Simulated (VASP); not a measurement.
Calculation: optB88-vdW, VASP's PBE PAW potentials (set 64) (plane waves; VASP).

VASP ran on this input.

KPOINTS:
```
k-points along high-symmetry lines
15
Line-mode
Reciprocal
  0.000000   0.000000   0.000000 ! GAMMA
 -0.500000  -0.500000   0.000000 ! X

 -0.500000  -0.500000   0.000000 ! X
 -0.375000  -0.375000   0.250000 ! U

 -0.375000  -0.000000   0.375000 ! K
  0.000000   0.000000   0.000000 ! GAMMA

  0.000000   0.000000   0.000000 ! GAMMA
  0.000000   0.000000   0.500000 ! L

  0.000000   0.000000   0.500000 ! L
 -0.500000  -0.250000   0.250000 ! W

 -0.500000  -0.250000   0.250000 ! W
 -0.500000  -0.500000   0.000000 ! X
```

INCAR:
```
AGGAC  =  0.0
ALGO  =  Normal
EDIFF  =  1E-7
ENCUT  =  520
GGA  =  BO
ICHARG  =  11
ISMEAR  =  0
LASPH  =  .TRUE.
LCHARG  =  .FALSE.
LMAXMIX  =  6
LORBIT  =  11
LREAL  =  .FALSE.
LUSE_VDW  =  .TRUE.
LWAVE  =  .FALSE.
NELM  =  100
PARAM1  =  0.1833333333
PARAM2  =  0.22
PREC  =  Accurate
SIGMA  =  0.05
SYSTEM  =  HgSe
```

**POSCAR**
```
HgSe
1.0
  0.0000000000   3.1279482353   3.1279482353
  3.1279482353   0.0000000000   3.1279482353
  3.1279482353   3.1279482353   0.0000000000
Hg Se
1 1
Cartesian
  0.0000000000   0.0000000000   0.0000000000
  1.5639741176   1.5639741176   1.5639741176
```

POTCAR, in this order: Hg Se (PBE.64 set). Program: vasp_std. Read from the step before: CHGCAR.

The run wrote:

OUTCAR:
```
 ion  position               nearest neighbor table
   1  0.000  0.000  0.000-   2 2.71   2 2.71   2 2.71   2 2.71
   2  0.250  0.250  0.250-   1 2.71   1 2.71   1 2.71   1 2.71
  LATTYP: Found a face centered cubic cell.
 ALAT       =     6.2558964706
 Subroutine PRICEL returns:
 Original cell was already a primitive cell.
 Subroutine GETGRP returns: Found 24 space group operations
The static configuration has the point symmetry T_d .
The dynamic configuration has the point symmetry T_d .
 Subroutine INISYM returns: Found 24 space group operations
   k-points           NKPTS =     90   k-points in BZ     NKDIM =     90   number of bands    NBANDS=     13
   number of dos      NEDOS =    301   number of ions     NIONS =      2
   total plane-waves  NPLWV =  46656
   dimension x,y,z NGX =    36 NGY =   36 NGZ =   36
   dimension x,y,z NGXF=    72 NGYF=   72 NGZF=   72
   ions per type =               1   1
   PREC   = accura    normal or accurate (medium, high low for compatibility)
   ISTART =      0    job   : 0-new  1-cont  2-samecut
   ICHARG =     11    charge: 1-file 2-atom 10-const
   ISPIN  =      1    spin polarized calculation?
   LNONCOLLINEAR =      F non collinear calculations
   LSORBIT =      F    spin-orbit coupling
   INIWAV =      1    electr: 0-lowe 1-rand  2-diag
   ENCUT  =  520.0 eV  38.22 Ry    6.18 a.u.   8.22  8.22  8.22*2*pi/ulx,y,z
   NELM   =    100;   NELMIN=  2; NELMDL= -5     # of ELM steps
   EDIFF  = 0.1E-06   stopping-criterion for ELM
   LREAL  =      F    real-space projection
   NLSPLINE    = F    spline interpolate recip. space projectors
   LMAXMIX     =    6 max onsite mixed and CHGCAR
   VOSKOWN=      0    Vosko Wilk Nusair interpolation
   EDIFFG = 0.1E-05   stopping-criterion for IOM
   NSW    =      0    number of steps for IOM
   NBLOCK =      1;   KBLOCK =      1    inner block; outer block
   IBRION =     -1    ionic relax: 0-MD 1-quasi-New 2-CG
   NFREE  =      0    steps in history (QN), initial steepest desc. (CG)
   ISIF   =      2    stress and relaxation
   ISYM   =      2    0-nonsym 1-usesym 2-fastsym
   TEIN   =    0.0    initial temperature
   TEBEG  =    0.0;   TEEND  =   0.0 temperature during run
...
```

### OSZICAR
```
       N       E                     dE             d eps       ncg     rms          rms(c)
DAV:   1     0.116452566769E+03    0.11645E+03   -0.86059E+03  2356   0.122E+03
DAV:   2     0.584608005581E+01   -0.11061E+03   -0.10521E+03  2635   0.280E+02
DAV:   3     0.112497142919E+01   -0.47211E+01   -0.46678E+01  2795   0.581E+01
DAV:   4     0.109791357162E+01   -0.27058E-01   -0.26986E-01  2575   0.450E+00
DAV:   5     0.109774799621E+01   -0.16558E-03   -0.16557E-03  2750   0.329E-01
DAV:   6     0.109774628012E+01   -0.17161E-05   -0.17161E-05  2620   0.305E-02
DAV:   7     0.109774625221E+01   -0.27913E-07   -0.27979E-07  2740   0.325E-03
   1 F= 0.10977463E+01 E0= 0.10995070E+01  d E =-.352140E-02
```

**OUTCAR**
```
 val. band max:        0.8112127663   @ k =   0.0000   0.0000   0.0000

 cond. band min:       0.8779945612   @ k =   0.0000   0.0000   0.0357



 k-point     1 :       0.0000    0.0000    0.0000
  band No.  band energies     occupation
      1     -12.1271      2.00000
      2      -5.8868      2.00000
      3      -5.8868      2.00000
      4      -5.8868      2.00000
      5      -5.2905      2.00000
      6      -5.2905      2.00000
      7      -0.3601      2.00000
      8       0.8112      1.48350
      9       0.8112      1.48350
     10       0.8112      1.48350
     11       6.3777      0.00000
     12       6.3777      0.00000
     13       6.3777      0.00000

 k-point     2 :      -0.0357   -0.0357    0.0000
  band No.  band energies     occupation
      1     -12.1209      2.00000
      2      -5.8864      2.00000
      3      -5.8826      2.00000
      4      -5.8826      2.00000
      5      -5.2922      2.00000
      6      -5.2894      2.00000
      7      -0.4690      2.00000
      8       0.7803      1.87248
      9       0.7803      1.87248
     10       0.9275      0.00828
     11       6.2751      0.00000
     12       6.4170      0.00000
     13       6.4170      0.00000

 k-point     3 :      -0.0714   -0.0714    0.0000
  band No.  band energies     occupation
      1     -12.1028      2.00000
      2      -5.8849      2.00000
      3      -5.8703      2.00000
      4      -5.8703      2.00000
      5      -5.2971      2.00000
      6      -5.2862      2.00000
      7      -0.7188      2.00000
      8       0.6908      1.99995
      9       0.6908      1.99995
     10       1.1979      0.00000
     11       6.0204      0.00000
     12       6.5319      0.00000
     13       6.5319      0.00000

 k-point     4 :      -0.1071   -0.1071    0.0000
  band No.  band energies     occupation
      1     -12.0733      2.00000
      2      -5.8815      2.00000
      3      -5.8500      2.00000
      4      -5.8500      2.00000
...
```

The density is held fixed in this step, so its total energy and stress have no physical meaning. Unless said otherwise, spin-orbit coupling is left out, though it shifts the bands of the heavy elements here.

The compound is HgSe in the zinc blende structure. It was relaxed first, which changed the volume by +9 %.
